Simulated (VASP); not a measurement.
## Ce (relaxed from the bcc structure, space group Im-3m): computed properties

Method: r2SCAN meta-GGA, VASP's PBE PAW potentials (set 64) (plane waves; VASP 6.6.1).

* **space group**: Im-3m (229)
* **cell**: a = 3.7207 Å, b = 3.7207 Å, c = 3.7207 Å, α = 90.00°, β = 90.00°, γ = 90.00°
* **volume per atom**: 25.75 Å^3/atom
* **band gap (over mesh and band path)**: none (metal, semimetal or under 0.01 eV)
* **density**: 9.03 g/cm³

Ce is modelled in the cubic space group Im-3m (No. 229), the bcc (W type) structure, Pearson symbol cI2. Cell: a = b = c = 3.7207 Å, α = β = γ = 90.00°. Ce on 2a is surrounded by 8 Ce at 3.222 Å and 6 Ce at 3.721 Å. (Neighbours: up to the widest gap in distance over summed covalent radii, below 1.35, at either atom.)
(The calculation used a cell of 1 atom; values per cell refer to that cell.)

The structure was generated: Ce was put into the bcc type (Im-3m), which need not be its known phase. It was relaxed first, which changed the volume by -25 %. Symmetry was kept, so distortions that lower it aren't found. The run was non-magnetic: it leaves out the local 4f moment that Ce carries in its larger-volume phases, so the small volume and high density here belong to the non-magnetic state only.
